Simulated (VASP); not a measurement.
Given:

```
CELL_PARAMETERS angstrom
      0.00000     2.29784     2.29784
      2.30933     0.00000     2.29784
      2.30933     2.29784     0.00000
ATOMIC_POSITIONS crystal
  Zr 0.00000 0.00000 0.00000
  N  0.50000 0.50000 0.50000
```

All values below come from PBE GGA, VASP's PBE PAW potentials (set 64) (plane waves; VASP). Numerical set-up: 600 eV cut-off, 12×12×12 Γ-centred mesh, first-order Methfessel-Paxton smearing of 0.10 eV, potentials Zr_sv N.

Task: Predict the energy per atom (σ→0), pressure, band gap (on the k-mesh) with the smallest direct gap where there is one.

Result: 
```yaml
band gap (on the k-mesh): none (metal, semimetal or under 0.01 eV)
energy per atom (σ→0): -10.190 eV/atom
pressure: -1.31 GPa
```

Total energies compare only between runs with the same potentials, cut-off and functional.

The compound is ZrN in the rock salt structure. This cell was strained or had an atom moved on purpose. The electron count is odd and the run is not spin-polarised, which forces a metal.
